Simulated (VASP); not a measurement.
Method: LDA (Ceperley-Alder, Perdew-Zunger), VASP's LDA PAW potentials (set 64) (plane waves; VASP). Each cell was relaxed at this level, without spin-orbit coupling.

**Question.** Which of these comes out without a gap?
A. C (graphite), P6_3/mmc (194)
B. LiF, Fm-3m (225)
C. KMgF3, Pm-3m (221)
D. SiC, F-43m (216)

**Answer.** A, C (graphite), P6_3/mmc (194). The others have gaps of 7.49 eV (KMgF3, Pm-3m (221)), 9.71 eV (LiF, Fm-3m (225)), 1.29 eV (SiC, F-43m (216)).
